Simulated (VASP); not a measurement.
# ZrAs (P6/mmm) in VASP: a series of runs

The runs below take ZrAs through single point, with LDA, revPBE, PBE, PBEsol, BLYP.

Program: VASP 6.6.1. These are calculated values, not measurements. Logs are shortened: lines on timing, memory, paths and dates and some standing lists are left out, and cuts for length are marked.

## Step 1: The cell of the first run

The structure is hexagonal, space group P6/mmm (No. 191). Conventional cell: a = 3.026 Å, b = 3.026 Å, c = 5.300 Å, α = 90.00°, β = 90.00°, γ = 120.00°. Zr (site symmetry 6/mmm) has 2 As at 2.65 Å and 6 Zr at 3.03 Å within 3.5 Å. As (site symmetry 6/mmm) has 2 Zr at 2.65 Å and 6 As at 3.03 Å within 3.5 Å.

## Step 2: Single point, LDA

INCAR

```
SYSTEM = ZrAs
  ALGO = Normal
  EDIFF = 1E-6
  ENCUT = 500
  GGA = CA
  GGA_COMPAT = .FALSE.
  ISIF = 2
  ISMEAR = -1
  LASPH = .TRUE.
  LCHARG = .FALSE.
  LREAL = .FALSE.
  LWAVE = .FALSE.
  NBANDS = 16
  NELM = 120
  PREC = Accurate
  SIGMA = 0.05
```

KPOINTS

```
k-points
0
G
  10 10 5
  0 0 0
```

POSCAR

```
ZrAs
1.0
    3.0263934469      0.0000000000      0.0000000000
   -1.5131967234      2.6209336069      0.0000000000
    0.0000000000      0.0000000000      5.3000713015
Zr As
1 1
Direct
    0.0000000000      0.0000000000      0.4373630085
    0.0000000000      0.0000000000      0.9373504915
```

Potentials or basis: VASP PAW LDA potentials, release 64 (Zr_sv, As).

On the command line:

```sh
$ cat potpaw_LDA.64/Zr_sv/POTCAR potpaw_LDA.64/As/POTCAR > POTCAR
$ mpirun -np 1 vasp_std > vasp.out
```

OUTCAR:

```text
SYSTEM = ZrAs
   EDIFF = 1E-6
   ENCUT = 500
   GGA = CA
   ISIF = 2
   ISMEAR = -1
   LASPH = .TRUE.
   LREAL = .FALSE.
   NELM = 120
   PREC = Accurate

 ion  position               nearest neighbor table
   1  0.000  0.000  0.437-   2 2.65   2 2.65
   2  0.000  0.000  0.937-   1 2.65   1 2.65

  LATTYP: Found a hexagonal cell.
 ALAT       =     3.0263934469
 C/A-ratio  =     1.7512829691

  Lattice vectors:

 A1 = (   3.0263934469,   0.0000000000,   0.0000000000)
 A2 = (  -1.5131967234,   2.6209336069,   0.0000000000)
 A3 = (   0.0000000000,   0.0000000000,   5.3000713015)

Analysis of symmetry for initial positions (statically):
=====================================================================
 Subroutine PRICEL returns:
 Original cell was already a primitive cell.

 Routine SETGRP: Setting up the symmetry group for a
 hexagonal supercell.

 Subroutine GETGRP returns: Found 12 space group operations
 (whereof 12 operations were pure point group operations)
 out of a pool of 24 trial point group operations.

The static configuration has the point symmetry C_6v.

Analysis of symmetry for dynamics (positions and initial velocities):
=====================================================================
 Subroutine PRICEL returns:
 Original cell was already a primitive cell.

 Routine SETGRP: Setting up the symmetry group for a
 hexagonal supercell.

 Subroutine GETGRP returns: Found 12 space group operations
 (whereof 12 operations were pure point group operations)
 out of a pool of 24 trial point group operations.

The dynamic configuration has the point symmetry C_6v.

 Subroutine INISYM returns: Found 12 space group operations
 (whereof 12 operations are pure point group operations),
 and found     1 'primitive' translations

----------------------------------------------------------------------------------------

                                     Primitive cell

  volume of cell :      42.0400

  direct lattice vectors                    reciprocal lattice vectors
     3.026393447  0.000000000  0.000000000     0.330426304  0.190771715  0.000000000
    -1.513196723  2.620933607  0.000000000     0.000000000  0.381543431  0.000000000
     0.000000000  0.000000000  5.300071302     0.000000000  0.000000000  0.188676707

  length of vectors
     3.026393447  3.026393447  5.300071302     0.381543431  0.381543431  0.188676707

  position of ions in fractional coordinates (direct lattice)
     0.000000000  0.000000000  0.437363009
     0.000000000  0.000000000  0.937350491

  ion indices of the primitive-cell ions
   primitive index   ion index
                 1           1
                 2           2

----------------------------------------------------------------------------------------

 KPOINTS: k-points

Automatic generation of k-mesh.
 Grid dimensions read from file:
 generate k-points for:   10   10    5

 Generating k-lattice:

  Cartesian coordinates                     Fractional coordinates (reciprocal lattice)
     0.033042630  0.019077172  0.000000000     0.100000000  0.000000000  0.000000000
     0.000000000  0.038154343  0.000000000     0.000000000  0.100000000  0.000000000
     0.000000000  0.000000000  0.037735341     0.000000000  0.000000000  0.200000000

  Length of vectors
     0.038154343  0.038154343  0.037735341

  Shift w.r.t. Gamma in fractional coordinates (k-lattice)
     0.000000000  0.000000000  0.000000000

 Subroutine IBZKPT returns following result:
 ===========================================

 Found     42 irreducible k-points:

 Following reciprocal coordinates:
            Coordinates               Weight
  0.000000  0.000000  0.000000      1.000000
  0.100000  0.000000  0.000000      6.000000
  0.200000  0.000000  0.000000      6.000000
  0.300000  0.000000  0.000000      6.000000
  0.400000  0.000000  0.000000      6.000000
  0.500000  0.000000  0.000000      3.000000
[... 16 lines left out ...]
  0.300000  0.100000  0.200000     24.000000
  0.400000  0.100000  0.200000     24.000000
 [... further k-points ...]
   k-points           NKPTS =     42   k-points in BZ     NKDIM =     42   number of bands    NBANDS=     16
   number of dos      NEDOS =    301   number of ions     NIONS =      2
   total plane-waves  NPLWV =  23040
   dimension x,y,z NGX =    24 NGY =   24 NGZ =   40
   dimension x,y,z NGXF=    48 NGYF=   48 NGZF=   80
   ions per type =               1   1
   NGX,Y,Z   is equivalent  to a cutoff of  13.18, 13.18, 12.55 a.u.
   NGXF,Y,Z  is equivalent  to a cutoff of  26.37, 26.37, 25.09 a.u.
 SYSTEM =  ZrAs
   PREC   = accura    normal or accurate (medium, high low for compatibility)
   ISTART =      0    job   : 0-new  1-cont  2-samecut
   ICHARG =      2    charge: 1-file 2-atom 10-const
   ISPIN  =      1    spin polarized calculation?
   LNONCOLLINEAR =      F non collinear calculations
   LSORBIT =      F    spin-orbit coupling
   LASPH  =      T    aspherical Exc in radial PAW
[... 25 lines left out ...]
  Thomas-Fermi vector in A             =   2.346149
   LORBIT       =      0    0 simple, 1 ext, 2 COOP (PROOUT), +10 PAW based schemes
   GGA     = CA    functional components
   LHFCALC =     F    Hartree Fock is set to
   AEXX    =    0.0000 exact exchange contribution
   IVDW    =     0    specifies the selected vdW correction
   LEPSILON=     F    determine dielectric tensor
   LRPA    =     F    only Hartree local field effects (RPA)
 non-spin polarized calculation
  energy-cutoff  :      500.00
  volume of cell :       42.04
 maximum number of plane-waves:      1089
 NGX is ok and might be reduce to    24
   NGX = 11   NGY = 11   NGZ = 19

 number of electron      16.9999999 magnetization

 Free energy of the ion-electron system (eV)
  ---------------------------------------------------
  ext. energy  EPLUGINS =         0.00000000
  ---------------------------------------------------
  free energy    TOTEN  =       -14.35650203 eV

  energy without entropy =      -14.33991857  energy(sigma->0) =      -14.34821030

 E-fermi :   7.7739     XC(G=0): -11.0534

 val. band max:        7.7643814788   @ k =   0.2000   0.2000   0.0000
 cond. band min:       7.7749556065   @ k =   0.3000   0.1000   0.2000
 fundamental gap:      0.0105741277
 Fermi energy:         7.7739077663

 k-point     1 :       0.0000    0.0000    0.0000
  band No.  band energies     occupation
      1     -40.7178      2.00000
      2     -19.0509      2.00000
      3     -18.2511      2.00000
      4     -18.2511      2.00000
      5      -5.5466      2.00000
      6       4.0318      2.00000
[... 8 lines left out ...]
     15      16.4450      0.00000
     16      19.2071      0.00000

 k-point     2 :       0.1000    0.0000    0.0000
  band No.  band energies     occupation
      1     -40.7003      2.00000
      2     -19.0314      2.00000
      3     -18.3773      2.00000
      4     -18.2790      2.00000
      5      -5.3541      2.00000
      6       4.1522      2.00000
[... 8 lines left out ...]
     15      17.1801      0.00000
     16      18.7705      0.00000

 k-point     3 :       0.2000    0.0000    0.0000
  band No.  band energies     occupation
      1     -40.6540      2.00000
      2     -18.9799      2.00000
      3     -18.6982      2.00000
      4     -18.3512      2.00000
      5      -4.7904      2.00000
      6       4.4975      2.00000
[... 8 lines left out ...]
     15      17.4496      0.00000
     16      18.3617      0.00000

 k-point     4 :       0.3000    0.0000    0.0000
  band No.  band energies     occupation
      1     -40.5961      2.00000
      2     -19.0775      2.00000
      3     -18.9157      2.00000
      4     -18.4390      2.00000
      5      -3.9086      2.00000
      6       5.0173      2.00000
[... 8 lines left out ...]
     15      16.4071      0.00000
     16      18.5828      0.00000
[... 324 lines left out ...]
 k-point    22 :       0.2000    0.1000    0.2000
  band No.  band energies     occupation
      1     -40.6163      2.00000
      2     -18.9411      2.00000
      3     -18.9177      2.00000
      4     -18.4420      2.00000
      5      -4.1210      2.00000
      6       4.1365      2.00000
[... 8 lines left out ...]
     15      17.5847      0.00000
     16      18.4518      0.00000

 k-point    23 :       0.3000    0.1000    0.2000
  band No.  band energies     occupation
      1     -40.5635      2.00000
      2     -19.2315      2.00000
      3     -18.8818      2.00000
      4     -18.5442      2.00000
      5      -3.1408      2.00000
      6       4.1329      2.00000
[... 8 lines left out ...]
     15      16.8642      0.00000
     16      17.3141      0.00000

 k-point    24 :       0.4000    0.1000    0.2000
  band No.  band energies     occupation
      1     -40.5305      2.00000
      2     -19.4200      2.00000
      3     -18.8448      2.00000
      4     -18.6065      2.00000
      5      -2.2254      2.00000
      6       2.7175      2.00000
[... 8 lines left out ...]
     15      16.4641      0.00000
     16      17.2592      0.00000

 [... further k-points ...]

------------------------ aborting loop because EDIFF is reached ----------------------------------------

  FORCE on cell =-STRESS in cart. coord.  units (eV):
  Direction    XX          YY          ZZ          XY          YZ          ZX
  --------------------------------------------------------------------------------------
  -------------------------------------------------------------------------------------
  Total        0.0262040      0.0262040      0.0790228      0.0000000      0.0000000     -0.0000000
  in kB        0.9986543      0.9986543      3.0116183      0.0000000      0.0000000     -0.0000000
  external PRESSURE =       1.6696423 kB  Pullay stress =       0.0000000 kB

 VOLUME and BASIS-vectors are now :
 -----------------------------------------------------------------------------
  energy-cutoff  :      500.00
  volume of cell :       42.04
      direct lattice vectors                 reciprocal lattice vectors
     3.026393447  0.000000000  0.000000000     0.330426304  0.190771715  0.000000000
    -1.513196723  2.620933607  0.000000000     0.000000000  0.381543431  0.000000000
     0.000000000  0.000000000  5.300071302     0.000000000  0.000000000  0.188676707

 POSITION                                       TOTAL-FORCE (eV/Angst)
 -----------------------------------------------------------------------------------
      0.00000      0.00000      2.31806         0.000000     -0.000000     -0.000754
      0.00000      0.00000      4.96802        -0.000000      0.000000      0.000754
 -----------------------------------------------------------------------------------
    total drift:                               -0.000000     -0.000000      0.000001

  FREE ENERGIE OF THE ION-ELECTRON SYSTEM (eV)
  ---------------------------------------------------
  free  energy   TOTEN  =       -14.3565020258 eV

  energy  without entropy=      -14.3399185678  energy(sigma->0) =      -14.34821030
```

Run time: 17 s. Hardware: 1 thread of Intel Xeon (Emerald Rapids), shared host; peak memory 0.16 GiB.

Results:

```
Free energy            : -14.3565 eV
Pressure               : 0.2 GPa
Band gap on the k mesh : zero (an odd number of electrons rules out a gap without spin polarisation)
```

Stress tensor (GPa, compression positive):
```
0.10 0.00 0.00
0.00 0.10 0.00
0.00 0.00 0.30
```

Levels at points of the mesh, in eV from the Fermi level:
```csv
k point,band 5,band 6,band 7,band 8,band 9,band 10,band 11,band 12
"(0.00, 0.00, 0.00)",-13.32,-3.74,-3.54,1.20,1.20,2.04,3.82,3.82
"(0.50, 0.00, 0.00)",-10.08,-5.25,-2.41,-1.79,-0.60,1.93,2.68,3.55
```

Caveat: an odd number of electrons without spin polarisation forces a metal; a magnetic or distorted state may lie lower.

## Step 3: Single point, revPBE

This run uses another cell than the first one, of 22.97 Å³/atom.

INCAR

```
SYSTEM = ZrAs
PREC = Accurate ; ENCUT = 500
EDIFF = 1E-6 ; ISMEAR = -1
SIGMA = 0.05 ; LREAL = .FALSE.
LASPH = .TRUE. ; NELM = 120
ALGO = Normal ; ISIF = 2
LWAVE = .FALSE. ; LCHARG = .FALSE.
GGA = RE ; NBANDS = 16
GGA_COMPAT = .FALSE.
```

KPOINTS

```
Automatic mesh
0
G
  10 10 5
  0 0 0
```

POSCAR

```
ZrAs
1.0
    3.1289894635      0.0000000000      0.0000000000
   -1.5644947318      2.7097843636      0.0000000000
    0.0000000000      0.0000000000      5.4170143689
Zr As
1 1
Direct
    0.0000000000      0.0000000000      0.4373568079
    0.0000000000      0.0000000000      0.9373566921
```

Potentials or basis: VASP PAW PBE potentials, release 64 (Zr_sv, As).

On the command line:

```sh
$ cat potpaw_PBE.64/Zr_sv/POTCAR potpaw_PBE.64/As/POTCAR > POTCAR
$ mpirun -np 1 vasp_std > vasp.out
```

Run time: 21 s. Hardware: 1 thread of Intel Xeon 8481C, shared host; peak memory 0.17 GiB.

Results (log left out):

```
Free energy            : -12.1448 eV
Pressure               : 0.0 GPa
Band gap on the k mesh : zero (an odd number of electrons rules out a gap without spin polarisation)
```

Levels at points of the mesh, in eV from the Fermi level:
| k point | band 6 | band 7 | band 8 | band 9 | band 10 | band 11 |
| --- | --- | --- | --- | --- | --- | --- |
| (0.00, 0.00, 0.00) | -3.57 | -3.47 | 1.14 | 1.14 | 1.97 | 3.47 |
| (0.50, 0.00, 0.00) | -4.78 | -2.16 | -1.44 | -0.74 | 1.70 | 2.50 |

Caveat: the PAW data sets were made with another functional, which shifts forces and pressure a little; an odd number of electrons without spin polarisation forces a metal; a magnetic or distorted state may lie lower.

## Step 4: Single point, PBE

This run uses another cell than the first one, of 22.57 Å³/atom.

INCAR

```
SYSTEM = ZrAs
  PREC = Accurate
  ENCUT = 500
  EDIFF = 1E-6
  ISMEAR = -1
  SIGMA = 0.05
  LREAL = .False.
  LASPH = .True.
  NELM = 120
  ALGO = Normal
  ISIF = 2
  LWAVE = .False.
  LCHARG = .False.
  GGA = PE
  NBANDS = 16
  GGA_COMPAT = .False.
```

KPOINTS

```
Automatic mesh
0
Gamma
  10 10 5
  0 0 0
```

POSCAR

```
ZrAs
1.0
    3.1084660821      0.0000000000      0.0000000000
   -1.5542330411      2.6920105939      0.0000000000
    0.0000000000      0.0000000000      5.3940467603
Zr As
1 1
Direct
    0.0000000000      0.0000000000      0.4373564752
    0.0000000000      0.0000000000      0.9373570248
```

On the command line:

```sh
$ cat potpaw_PBE.64/Zr_sv/POTCAR potpaw_PBE.64/As/POTCAR > POTCAR
$ mpirun -np 1 vasp_std > vasp.out
```

Wall time 15 s (1 thread of Intel Xeon (Emerald Rapids), shared host); peak memory 0.17 GiB.

It converged, with:

| Item | Value |
| --- | --- |
| Free energy | -12.8146 eV |
| Pressure | 0.1 GPa |
| Band gap on the k mesh | zero (an odd number of electrons rules out a gap without spin polarisation) |

Levels at points of the mesh, in eV from the Fermi level:
```tsv
k point	band 4	band 5	band 6	band 7	band 8	band 9	band 10	band 11	band 12	band 13
(0.00, 0.00, 0.00)	-26.43	-12.86	-3.61	-3.49	1.15	1.15	1.98	3.54	3.54	4.18
(0.50, 0.00, 0.00)	-26.65	-10.00	-4.87	-2.21	-1.51	-0.71	1.75	2.53	3.28	3.76
```

Caveat: an odd number of electrons without spin polarisation forces a metal; a magnetic or distorted state may lie lower.

## Step 5: Single point, PBEsol

This run uses another cell than the first one, of 21.55 Å³/atom.

INCAR

```
ALGO = Normal
EDIFF = 1E-6
ENCUT = 500
GGA = PS
GGA_COMPAT = False
ISIF = 2
ISMEAR = -1
LASPH = True
LCHARG = True
LELF = True
LREAL = False
LVHAR = True
LWAVE = False
NBANDS = 16
NELM = 120
PREC = Accurate
SIGMA = 0.05
```

KPOINTS

```
k-points
0
Gamma
  10 10 5
```

POSCAR

```
ZrAs
1.0
    3.0542365112      0.0000000000      0.0000000000
   -1.5271182556      2.6450464078      0.0000000000
    0.0000000000      0.0000000000      5.3348772239
Zr As
1 1
Direct
    0.0000000000      0.0000000000      0.4373551638
    0.0000000000      0.0000000000      0.9373583362
```

On the command line:

```sh
$ cat potpaw_PBE.64/Zr_sv/POTCAR potpaw_PBE.64/As/POTCAR > POTCAR
$ mpirun -np 1 vasp_std > vasp.out
```

It took 18 s on 1 thread of Intel Xeon 8481C, shared host; peak memory 0.17 GiB.

The run converged. Its results:

- Free energy: -13.8375 eV
- Pressure: 0.2 GPa
- Band gap on the k mesh: zero (an odd number of electrons rules out a gap without spin polarisation)

Stress tensor (GPa, compression positive):
```
0.10 0.00 0.00
0.00 0.10 0.00
0.00 0.00 0.25
```

Levels at points of the mesh, in eV from the Fermi level:
```csv
k point,band 4,band 5,band 6,band 7,band 8,band 9,band 10,band 11,band 12,band 13
"(0.00, 0.00, 0.00)",-26.18,-13.16,-3.74,-3.54,1.20,1.20,2.00,3.75,3.75,4.52
"(0.50, 0.00, 0.00)",-26.44,-10.03,-5.15,-2.34,-1.71,-0.65,1.89,2.65,3.46,4.04
```

Caveat: the PAW data sets were made with another functional, which shifts forces and pressure a little; an odd number of electrons without spin polarisation forces a metal; a magnetic or distorted state may lie lower.

## Step 6: Single point, BLYP

This run uses another cell than the first one, of 24.09 Å³/atom.

INCAR

```
AGGAC = 1.0
AGGAX = 1.0
ALDAC = 0.0
ALDAX = 1.0
ALGO = Normal
EDIFF = 1E-6
ENCUT = 500
GGA = B5
GGA_COMPAT = F
ISIF = 2
ISMEAR = -1
LASPH = T
LCHARG = F
LREAL = F
LWAVE = F
NBANDS = 16
NELM = 120
PREC = Accurate
SIGMA = 0.05
```

KPOINTS is that of step 5.

POSCAR

```
ZrAs
1.0
    3.1872375765      0.0000000000      0.0000000000
   -1.5936187883      2.7602287092      0.0000000000
    0.0000000000      0.0000000000      5.4758538040
Zr As
1 1
Direct
    0.0000000000      0.0000000000      0.4373561699
    0.0000000000      0.0000000000      0.9373573301
```

Potentials or basis: VASP PAW PBE potentials, release 64 (Zr_sv, As).

On the command line:

```sh
$ cat potpaw_PBE.64/Zr_sv/POTCAR potpaw_PBE.64/As/POTCAR > POTCAR
$ mpirun -np 1 vasp_std > vasp.out
```

Run time: 30 s. Hardware: 1 thread of Intel Xeon 8481C, shared host; peak memory 0.17 GiB.

The run converged. Its results:

- Free energy: -11.0136 eV
- Pressure: 0.2 GPa
- Band gap on the k mesh: zero (an odd number of electrons rules out a gap without spin polarisation)

Stress tensor (GPa, compression positive):
```
0.12 0.00 0.00
0.00 0.12 0.00
0.00 0.00 0.33
```

Levels at points of the mesh, in eV from the Fermi level:
| k point | band 4 | band 5 | band 6 | band 7 | band 8 | band 9 | band 10 | band 11 | band 12 | band 13 |
| --- | --- | --- | --- | --- | --- | --- | --- | --- | --- | --- |
| (0.00, 0.00, 0.00) | -26.67 | -12.46 | -3.35 | -3.28 | 1.01 | 1.01 | 1.96 | 3.17 | 3.17 | 3.62 |
| (0.50, 0.00, 0.00) | -26.85 | -10.01 | -4.39 | -2.04 | -1.18 | -0.76 | 1.50 | 2.31 | 3.00 | 3.56 |

Caveat: the PAW data sets were made with another functional, which shifts forces and pressure a little; an odd number of electrons without spin polarisation forces a metal; a magnetic or distorted state may lie lower.

## Step 7: Summary

```csv
level,potentials or basis,cell,gap on the mesh (eV),pressure (GPa)
LDA,"VASP PAW LDA potentials, release 64 (Zr_sv, As)","a = 3.026, b = 3.026, c = 5.300 Å, angles 90.0, 90.0, 120.0°, 2 atoms",none,0.2
revPBE,"VASP PAW PBE potentials, release 64 (Zr_sv, As)","a = 3.129, b = 3.129, c = 5.417 Å, angles 90.0, 90.0, 120.0°, 2 atoms",none,0.0
PBE,"VASP PAW PBE potentials, release 64 (Zr_sv, As)","a = 3.108, b = 3.108, c = 5.394 Å, angles 90.0, 90.0, 120.0°, 2 atoms",none,0.1
PBEsol,"VASP PAW PBE potentials, release 64 (Zr_sv, As)","a = 3.054, b = 3.054, c = 5.335 Å, angles 90.0, 90.0, 120.0°, 2 atoms",none,0.2
BLYP,"VASP PAW PBE potentials, release 64 (Zr_sv, As)","a = 3.187, b = 3.187, c = 5.476 Å, angles 90.0, 90.0, 120.0°, 2 atoms",none,0.2
```

Alike in all rows: task single point; no spin polarisation; k mesh 10 × 10 × 5; cutoff (eV) 500; smearing fermi-dirac 0.05 eV.

Caveats: an odd number of electrons without spin polarisation forces a metal; a magnetic or distorted state may lie lower; the PAW data sets were made with another functional, which shifts forces and pressure a little (at least some runs).

Total energies depend on the potentials used, so only differences within one code and one set of settings carry meaning.

The gap in the log of VASP goes by the Fermi energy; the results here count the filled bands.